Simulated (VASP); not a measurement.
Method: LDA (Ceperley-Alder, Perdew-Zunger), VASP's LDA PAW potentials (set 64) (plane waves; VASP).

A VASP calculation is set up with these files.

INCAR:
```
# general
SYSTEM  = SnO
PREC    = Accurate
ENCUT   = 520   # plane-wave cut-off (eV)
LREAL   = .False.   # projection in real space or not
LASPH   = .True.   # aspherical one-centre terms
ICHARG  = 11

# electronic loop
EDIFF   = 1E-7   # SCF stop (eV)
NELM    = 100
ALGO    = Normal   # blocked Davidson
LMAXMIX = 4   # l cut-off of mixed one-centre charges

# smearing
ISMEAR  = 0   # Gaussian
SIGMA   = 0.05   # width (eV)

# output
LWAVE   = .False.
LCHARG  = .False.
LORBIT  = 11   # lm-projected
```

File KPOINTS:
```
k-points along high-symmetry lines
10
Line-mode
Reciprocal
  0.000000   0.000000   0.000000 ! GAMMA
  0.000000   0.500000   0.000000 ! X

  0.000000   0.500000   0.000000 ! X
  0.500000   0.500000   0.000000 ! M

  0.500000   0.500000   0.000000 ! M
  0.000000   0.000000   0.000000 ! GAMMA

  0.000000   0.000000   0.000000 ! GAMMA
  0.000000   0.000000   0.500000 ! Z

  0.000000   0.000000   0.500000 ! Z
  0.000000   0.500000   0.500000 ! R

  0.000000   0.500000   0.500000 ! R
  0.500000   0.500000   0.500000 ! A

  0.500000   0.500000   0.500000 ! A
  0.000000   0.000000   0.500000 ! Z

  0.000000   0.500000   0.000000 ! X
  0.000000   0.500000   0.500000 ! R

  0.500000   0.500000   0.000000 ! M
  0.500000   0.500000   0.500000 ! A
```

**POSCAR**
```
SnO
3.7673470
  0.9999998695   0.0000000000   0.0000000000
  0.0000000000   0.9999998695   0.0000000000
  0.0000000000   0.0000000000   1.2315589199
Sn O
2 2
Cartesian
  0.9999998695   0.4999999347   0.3053402083
  0.4999999347   0.0000000000   0.9262187116
  0.4999999347   0.4999999347   0.0000000000
  0.0000000000   0.0000000000   0.0000000000
```

POTCAR, in this order: Sn_d O (LDA.64 set). Program: vasp_std. Read from the step before: CHGCAR.

Output of the run:

**OSZICAR**
```
       N       E                     dE             d eps       ncg     rms          rms(c)
DAV:   1     0.386215387092E+03    0.38622E+03   -0.20798E+04  4360   0.263E+03
DAV:   2     0.259975788392E+02   -0.36022E+03   -0.35419E+03  4656   0.583E+02
DAV:   3    -0.232024268254E+02   -0.49200E+02   -0.48364E+02  5192   0.188E+02
DAV:   4    -0.251854271549E+02   -0.19830E+01   -0.19771E+01  4960   0.404E+01
DAV:   5    -0.252388046557E+02   -0.53378E-01   -0.53370E-01  5544   0.682E+00
DAV:   6    -0.252407940537E+02   -0.19894E-02   -0.19894E-02  5712   0.112E+00
DAV:   7    -0.252408707632E+02   -0.76710E-04   -0.76709E-04  6072   0.176E-01
DAV:   8    -0.252408719378E+02   -0.11746E-05   -0.11746E-05  5872   0.201E-02
DAV:   9    -0.252408719814E+02   -0.43631E-07   -0.44767E-07  3872   0.292E-03
   1 F= -.25240872E+02 E0= -.25239985E+02  d E =-.177456E-02
```

File OUTCAR:
```
 val. band max:        7.5402679977   @ k =   0.4444   0.4444   0.0000

 cond. band min:       7.5634687573   @ k =   0.4444   0.5000   0.0000



 k-point     1 :       0.0000    0.0000    0.0000
  band No.  band energies     occupation
      1     -14.3751      2.00000
      2     -13.9160      2.00000
      3     -13.9160      2.00000
      4     -13.8976      2.00000
      5     -13.8534      2.00000
      6     -13.8497      2.00000
      7     -13.7789      2.00000
      8     -13.7755      2.00000
      9     -13.7573      2.00000
     10     -13.7573      2.00000
     11     -12.6469      2.00000
     12      -9.6787      2.00000
     13      -0.1962      2.00000
     14       0.5734      2.00000
     15       1.0764      2.00000
     16       1.0764      2.00000
     17       4.0100      2.00000
     18       4.3393      2.00000
     19       4.3393      2.00000
     20       7.6420      0.01024
     21       9.9528      0.00000
     22      12.1012      0.00000
     23      12.1012      0.00000
     24      12.3625      0.00000

 k-point     2 :       0.0000    0.0556    0.0000
  band No.  band energies     occupation
      1     -14.3732      2.00000
      2     -13.9154      2.00000
      3     -13.9148      2.00000
      4     -13.8967      2.00000
      5     -13.8519      2.00000
      6     -13.8499      2.00000
      7     -13.7947      2.00000
      8     -13.7765      2.00000
      9     -13.7582      2.00000
     10     -13.7565      2.00000
     11     -12.6145      2.00000
     12      -9.6960      2.00000
     13      -0.2168      2.00000
     14       0.5844      2.00000
     15       1.0976      2.00000
     16       1.0979      2.00000
     17       3.9593      2.00000
     18       4.3026      2.00000
     19       4.3097      2.00000
     20       7.6521      0.00431
     21      10.0500      0.00000
     22      11.7032      0.00000
     23      12.1218      0.00000
     24      12.5380      0.00000

...
```

The "val. band max" and "cond. band min" lines don't give a gap here: they are only the levels nearest the Fermi level on either side. Band 20 is filled at most k-points but lies above the Fermi level at Γ, so SnO comes out as a metal at this level and geometry. The density is held fixed in this step, so its total energy and stress have no physical meaning. Unless said otherwise, spin-orbit coupling is left out, though it shifts the bands of the heavy elements here.

The structure comes from a computed database's SnO entry (P4/nmm); how it stands against other phases isn't given here. It was relaxed first, which changed the volume by -7 %.
